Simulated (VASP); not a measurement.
# AgW3C2 (an interface model) in VASP: relaxation of the atoms with PBE

Aim: the relaxation of the atoms of AgW3C2 (an interface model) with PBE.

Everything below comes from runs of VASP 6.6.1. Logs are shortened: lines on timing, memory, paths and dates and some standing lists are left out, and cuts for length are marked.

**1. The crystal as given**

The cell holds a interface, 6 atoms: a = 2.923 Å, b = 2.923 Å, c = 20.704 Å, α = 90.00°, β = 90.00°, γ = 120.00°.

The cell was built by a generator and needn't be a form met in nature.

**2. Relaxation of the atoms, PBE**

Input file INCAR:

```
PREC     = Accurate       # precision mode
ENCUT    = 520            # plane-wave cutoff, eV
EDIFF    = 1E-7           # SCF threshold, eV
ISMEAR   = 1              # smearing method
SIGMA    = 0.1            # smearing width, eV
LREAL    = False          # projectors in reciprocal space
LASPH    = True           # aspherical terms in the spheres
NELM     = 120            # most SCF steps
ALGO     = Fast           # electronic algorithm
ISIF     = 2              # what is computed and relaxed
LWAVE    = False          # write WAVECAR
LCHARG   = False          # write CHGCAR
LDIPOL   = True         
IDIPOL   = 3            
DIPOL    = 0.5 0.5 0.475
GGA      = PE             # functional
IBRION   = 2              # ionic algorithm
NSW      = 90             # ionic steps
EDIFFG   = -0.02          # ionic threshold
KPAR     = 2
```

Input file KPOINTS:

```
regular mesh
0
Gamma
  13 13 1
```

Input file POSCAR:

```
AgW3C2
1.0
    1.4613884900      2.5311991400      0.0000000000
   -2.9227769700      0.0000000000      0.0000000000
    0.0000000000      0.0000000000     20.7044543700
W C Ag
3 2 1
Selective dynamics
Direct
    0.0000000000      0.0000000000      0.2897927100  F F F
    0.0000000000      0.0000000000      0.4275518200  T T T
    0.0000000000      0.0000000000      0.5653109300  T T T
    0.6666670000      0.3333330000      0.3586722700  T T T
    0.6666670000      0.3333330000      0.4964313800  T T T
    0.0000000000      0.0000000000      0.7102072900  T T T
```

Potentials or basis: VASP PAW PBE potentials, release 64 (W_sv, C, Ag).

Run with:

```
cat potpaw_PBE.64/W_sv/POTCAR potpaw_PBE.64/C/POTCAR potpaw_PBE.64/Ag/POTCAR > POTCAR
mpirun -np 2 vasp_std > vasp.out
```

OUTCAR:

```text
PREC = Accurate
   ENCUT = 520
   EDIFF = 1E-7
   ISMEAR = 1
   LREAL = False
   LASPH = True
   NELM = 120
   ISIF = 2
   GGA = PE
   IBRION = 2
   NSW = 90
   EDIFFG = -0.02

 ion  position               nearest neighbor table
   1  0.000  0.000  0.290-   4 2.21   4 2.21   4 2.21   2 2.85
   2  0.000  0.000  0.428-   4 2.21   5 2.21   4 2.21   4 2.21   5 2.21   5 2.21   1 2.85   3 2.85

   3  0.000  0.000  0.565-   5 2.21   5 2.21   5 2.21   2 2.85   6 3.00
   4  0.667  0.333  0.359-   2 2.21   1 2.21   2 2.21   2 2.21   1 2.21   1 2.21
   5  0.667  0.333  0.496-   3 2.21   2 2.21   3 2.21   3 2.21   2 2.21   2 2.21
   6  0.000  0.000  0.710-   3 3.00

  LATTYP: Found a hexagonal cell.
 ALAT       =     2.9227770023
 C/A-ratio  =     7.0838296435

  Lattice vectors:

 A1 = (   1.4613884900,   2.5311991400,   0.0000000000)
 A2 = (  -2.9227769700,   0.0000000000,   0.0000000000)
 A3 = (   0.0000000000,   0.0000000000,  20.7044543700)

Analysis of symmetry for initial positions (statically):
=====================================================================
 Subroutine PRICEL returns:
 Original cell was already a primitive cell.

 Routine SETGRP: Setting up the symmetry group for a
 hexagonal supercell.

 Subroutine GETGRP returns: Found  6 space group operations
 (whereof  6 operations were pure point group operations)
 out of a pool of 24 trial point group operations.

The static configuration has the point symmetry C_3v.

Analysis of symmetry for dynamics (positions and initial velocities):
=====================================================================
 Subroutine PRICEL returns:
 Original cell was already a primitive cell.

 Routine SETGRP: Setting up the symmetry group for a
 hexagonal supercell.

 Subroutine GETGRP returns: Found  6 space group operations
 (whereof  6 operations were pure point group operations)
 out of a pool of 24 trial point group operations.

The dynamic configuration has the point symmetry C_3v.

Analysis of constrained symmetry for selective dynamics:
=====================================================================
 Subroutine PRICEL returns:
 Original cell was already a primitive cell.

 Routine SETGRP: Setting up the symmetry group for a
 hexagonal supercell.

 Subroutine GETGRP returns: Found  6 space group operations
 (whereof  6 operations were pure point group operations)
 out of a pool of 24 trial point group operations.

The constrained configuration has the point symmetry C_3v.

 Subroutine INISYM returns: Found  6 space group operations
 (whereof  6 operations are pure point group operations),
 and found     1 'primitive' translations

----------------------------------------------------------------------------------------

                                     Primitive cell

  volume of cell :     153.1743

  direct lattice vectors                    reciprocal lattice vectors
     1.461388490  2.531199140  0.000000000     0.000000000  0.395069666  0.000000000
    -2.922776970  0.000000000  0.000000000    -0.342140372  0.197534834  0.000000000
     0.000000000  0.000000000 20.704454370     0.000000000  0.000000000  0.048298785

  length of vectors
     2.922777002  2.922776970 20.704454370     0.395069666  0.395069671  0.048298785

  position of ions in fractional coordinates (direct lattice)
     0.000000000  0.000000000  0.289792710
     0.000000000  0.000000000  0.427551820
     0.000000000  0.000000000  0.565310930
     0.666667000  0.333333000  0.358672270
     0.666667000  0.333333000  0.496431380
     0.000000000  0.000000000  0.710207290

  ion indices of the primitive-cell ions
   primitive index   ion index
                 1           1
                 2           2
                 3           3
                 4           4
                 5           5
                 6           6

----------------------------------------------------------------------------------------

 KPOINTS: regular mesh

Automatic generation of k-mesh.
 Grid dimensions read from file:
 generate k-points for:   13   13    1

 Generating k-lattice:

  Cartesian coordinates                     Fractional coordinates (reciprocal lattice)
     0.000000000  0.030389974  0.000000000     0.076923077  0.000000000  0.000000000
    -0.026318490  0.015194987  0.000000000     0.000000000  0.076923077  0.000000000
     0.000000000  0.000000000  0.048298785     0.000000000  0.000000000  1.000000000

  Length of vectors
     0.030389974  0.030389975  0.048298785

  Shift w.r.t. Gamma in fractional coordinates (k-lattice)
     0.000000000  0.000000000  0.000000000

 Subroutine IBZKPT returns following result:
 ===========================================

 Found     21 irreducible k-points:

 Following reciprocal coordinates:
            Coordinates               Weight
  0.000000  0.000000  0.000000      1.000000
  0.076923  0.000000  0.000000      6.000000
  0.153846  0.000000  0.000000      6.000000
  0.230769  0.000000  0.000000      6.000000
  0.307692  0.000000  0.000000      6.000000
  0.384615  0.000000  0.000000      6.000000
[... 13 lines left out ...]
  0.384615  0.230769  0.000000      6.000000
  0.307692  0.307692  0.000000      6.000000
   k-points           NKPTS =     21   k-points in BZ     NKDIM =     21   number of bands    NBANDS=     36
   number of dos      NEDOS =    301   number of ions     NIONS =      6
   total plane-waves  NPLWV =  92160
   dimension x,y,z NGX =    24 NGY =   24 NGZ =  160
   dimension x,y,z NGXF=    48 NGYF=   48 NGZF=  320
   ions per type =               3   2   1
   NGX,Y,Z   is equivalent  to a cutoff of  13.65, 13.65, 12.85 a.u.
   NGXF,Y,Z  is equivalent  to a cutoff of  27.30, 27.30, 25.69 a.u.
 SYSTEM =  unknown system
   PREC   = accura    normal or accurate (medium, high low for compatibility)
   ISTART =      0    job   : 0-new  1-cont  2-samecut
   ICHARG =      2    charge: 1-file 2-atom 10-const
   ISPIN  =      1    spin polarized calculation?
   LNONCOLLINEAR =      F non collinear calculations
   LSORBIT =      F    spin-orbit coupling
   LASPH  =      T    aspherical Exc in radial PAW
   ENCUT  =  520.0 eV  38.22 Ry    6.18 a.u.   5.43  5.43 38.50*2*pi/ulx,y,z
   NELM   =    120;   NELMIN=  2; NELMDL= -5     # of ELM steps
   EDIFF  = 0.1E-06   stopping-criterion for ELM
   LREAL  =      F    real-space projection
   EDIFFG = -.2E-01   stopping-criterion for IOM
   NSW    =     90    number of steps for IOM
   IBRION =      2    ionic relax: 0-MD 1-quasi-New 2-CG
   NFREE  =      1    steps in history (QN), initial steepest desc. (CG)
   ISIF   =      2    stress and relaxation
   ISYM   =      2    0-nonsym 1-usesym 2-fastsym
   POTIM  = 0.5000    time-step for ionic-motion
   TEBEG  =    0.0;   TEEND  =   0.0 temperature during run
   PSTRESS=    0.0 pullay stress
   NELECT =      61.0000    total number of electrons
   NUPDOWN=      -1.0000    fix difference up-down
   EMIN   =  10.00;   EMAX   =-10.00  energy-range for DOS
   EFERMI =   0.00;   METHOD = LEGACY
   ISMEAR =     1;   SIGMA  =   0.10  broadening in eV -4-tet -1-fermi 0-gaus
   EFERMI_NEDOS =   21; number of points for ismear=-14 and -15
   IALGO  =     68    algorithm
   IMIX   =      4    mixing-type and parameters
     AMIX     =   0.40;   BMIX     =  1.00
     AMIX_MAG =   1.60;   BMIX_MAG =  1.00
  volume/ion in A,a.u.               =      25.53       172.28
  Fermi-wavevector in a.u.,A,eV,Ry     =   1.204452  2.276084 19.738036  1.450705
  Thomas-Fermi vector in A             =   2.340177
   LORBIT       =      0    0 simple, 1 ext, 2 COOP (PROOUT), +10 PAW based schemes
   GGA     = PE    functional components
   LHFCALC =     F    Hartree Fock is set to
   AEXX    =    0.0000 exact exchange contribution
   IVDW    =     0    specifies the selected vdW correction
   LEPSILON=     F    determine dielectric tensor
   LRPA    =     F    only Hartree local field effects (RPA)
 conjugate gradient relaxation of ions
 non-spin polarized calculation
 RMM-DIIS sequential band-by-band and
 Methfessel and Paxton  Order N= 1 SIGMA  =   0.10
  energy-cutoff  :      520.00
  volume of cell :      153.17
 maximum number of plane-waves:      4193
 NGX is ok and might be reduce to    24
   NGX = 11   NGY = 11   NGZ = 77

--------------------------------------- Ionic step        1  -------------------------------------------

 number of electron      61.0000008 magnetization

 Free energy of the ion-electron system (eV)
  ---------------------------------------------------
  ext. energy  EPLUGINS =         0.00000000
  ---------------------------------------------------
  free energy    TOTEN  =       -57.36826877 eV

  energy without entropy =      -57.36799565  energy(sigma->0) =      -57.36817773

------------------------ aborting loop because EDIFF is reached ----------------------------------------

  FORCE on cell =-STRESS in cart. coord.  units (eV):
  Direction    XX          YY          ZZ          XY          YZ          ZX
  --------------------------------------------------------------------------------------
  -------------------------------------------------------------------------------------
  Total       -6.6713054     -6.6713056     -4.8218650     -0.0000000      0.0000000      0.0000000
  in kB      -69.7807484    -69.7807503    -50.4359083     -0.0000001      0.0000000      0.0000000
  external PRESSURE =     -63.3324690 kB  Pullay stress =       0.0000000 kB
[... 101 lines left out ...]
  FREE ENERGIE OF THE ION-ELECTRON SYSTEM (eV)
  ---------------------------------------------------
  free  energy   TOTEN  =       -57.4067670573 eV

  energy  without entropy=      -57.4067307954  energy(sigma->0) =      -57.40675497

 dipolmoment           0.000000      0.000000      0.001319 electrons x Angstroem

[... ionic steps 4 to 16 ...]

--------------------------------------- Ionic step       17  -------------------------------------------

 number of electron      61.0000007 magnetization

------------------------ aborting loop because EDIFF is reached ----------------------------------------

  FORCE on cell =-STRESS in cart. coord.  units (eV):
  Direction    XX          YY          ZZ          XY          YZ          ZX
  --------------------------------------------------------------------------------------
  -------------------------------------------------------------------------------------
  Total       -5.7354372     -5.7354373     -0.1487559     -0.0000000      0.0000000      0.0000000
  in kB      -59.9917220    -59.9917237     -1.5559618     -0.0000001      0.0000000      0.0000000
  external PRESSURE =     -40.5131358 kB  Pullay stress =       0.0000000 kB
[... 65 lines left out ...]
  energy  without entropy=      -57.4725766068  energy(sigma->0) =      -57.47372518

--------------------------------------- Ionic step       19  -------------------------------------------

 number of electron      61.0000007 magnetization

 dipolmoment           0.000000      0.000000     -0.008216 electrons x Angstroem

 Free energy of the ion-electron system (eV)
  ---------------------------------------------------
  ext. energy  EPLUGINS =         0.00000000
  ---------------------------------------------------
  free energy    TOTEN  =       -57.47434215 eV

  energy without entropy =      -57.47260298  energy(sigma->0) =      -57.47376243

 E-fermi :   2.8172     XC(G=0):  -7.6500

 val. band max:        2.8152207561   @ k =   0.0769   0.0000   0.0000
 cond. band min:       2.8715403201   @ k =   0.2308   0.2308   0.0000
 fundamental gap:      0.0563195640
 Fermi energy:         2.8171766155

 k-point     1 :       0.0000    0.0000    0.0000
  band No.  band energies     occupation
      1     -71.6607      2.00000
      2     -71.3788      2.00000
      3     -71.2889      2.00000
      4     -36.2204      2.00000
      5     -35.7775      2.00000
      6     -35.5765      2.00000
[... 808 lines left out ...]
     35       5.9337      0.00000
     36       6.8259      0.00000

------------------------ aborting loop because EDIFF is reached ----------------------------------------

 vacuum level on the upper side and lower side of the slab       (xc-potential included)        -0.434        -0.163

  FORCE on cell =-STRESS in cart. coord.  units (eV):
  Direction    XX          YY          ZZ          XY          YZ          ZX
  --------------------------------------------------------------------------------------
  -------------------------------------------------------------------------------------
  Total       -5.7338602     -5.7338604     -0.1457942     -0.0000000      0.0000000      0.0000000
  in kB      -59.9752272    -59.9752288     -1.5249829     -0.0000001      0.0000000      0.0000000
  external PRESSURE =     -40.4918129 kB  Pullay stress =       0.0000000 kB

 VOLUME and BASIS-vectors are now :
 -----------------------------------------------------------------------------
  energy-cutoff  :      520.00
  volume of cell :      153.17
      direct lattice vectors                 reciprocal lattice vectors
     1.461388490  2.531199140  0.000000000     0.000000000  0.395069666  0.000000000
    -2.922776970  0.000000000  0.000000000    -0.342140372  0.197534834  0.000000000
     0.000000000  0.000000000 20.704454370     0.000000000  0.000000000  0.048298785
[... 12 lines left out ...]
  FREE ENERGIE OF THE ION-ELECTRON SYSTEM (eV)
  ---------------------------------------------------
  free  energy   TOTEN  =       -57.4743421489 eV

  energy  without entropy=      -57.4726029807  energy(sigma->0) =      -57.47376243

 reached required accuracy - stopping structural energy minimisation

 vacuum level on the upper side and lower side of the slab         7.170         7.446
```

It took 9.8 min on 2 MPI ranks of Intel Xeon 6975P-C (Granite Rapids), shared host; peak memory 0.38 GiB.

Results:

| Property | Result |
| --- | --- |
| Free energy | -57.4743 eV |
| Energy gained by relaxing | 17.7 meV/atom |
| Ionic steps | 19 |
| Band gap on the k mesh | none (metal or under the smearing width) |

The path:
| step | energy change (eV) | largest force (eV/Å) | pressure (GPa) |
| --- | --- | --- | --- |
| 1 | 0.0000 | 1.1100 | -6.33 |
| 2 | -0.0385 | 0.7153 | -5.84 |
| 3 | -0.0385 | 0.7013 | -5.82 |
| 4 | -0.0494 | 0.4887 | -5.88 |
| 5 | -0.0535 | 0.3311 | -5.92 |
| 6 | -0.0611 | 0.3247 | -5.81 |
| 7 | -0.0782 | 0.3743 | -5.46 |
| 8 | -0.0832 | 0.6549 | -4.62 |
| 9 | -0.0864 | 0.5067 | -4.98 |
| 10 | -0.0969 | 0.3495 | -4.72 |
| 11 | -0.1050 | 0.1090 | -4.14 |
| 12 | -0.1050 | 0.0951 | -4.17 |
| 13 | -0.1054 | 0.0951 | -4.16 |
| 14 | -0.1058 | 0.1021 | -4.13 |
| 15 | -0.1058 | 0.1035 | -4.13 |
| 16 | -0.1060 | 0.0677 | -4.08 |
| 17 | -0.1060 | 0.0424 | -4.05 |
| 18 | -0.1060 | 0.0389 | -4.05 |
| 19 | -0.1061 | 0.0140 | -4.05 |

Final structure:
```
W C Ag
1.0
     1.46139    2.53120    0.00000
    -2.92278    0.00000    0.00000
     0.00000    0.00000   20.70445
W C Ag
3 2 1
Cartesian
  0.0000 0.0000 6.0000
  0.0000 0.0000 8.8041
  0.0000 0.0000 11.6212
  0.0000 1.6875 7.3591
  0.0000 1.6875 10.2454
  0.0000 0.0000 14.4160
```

Levels at points of the mesh, in eV from the Fermi level:
```tsv
k point	band 29	band 30	band 31	band 32	band 33	band 34
(0.00, 0.00, 0.00)	-0.61	-0.61	-0.45	-0.08	-0.08	0.94
```

The run has no spin-orbit coupling, so splittings on W are missing.
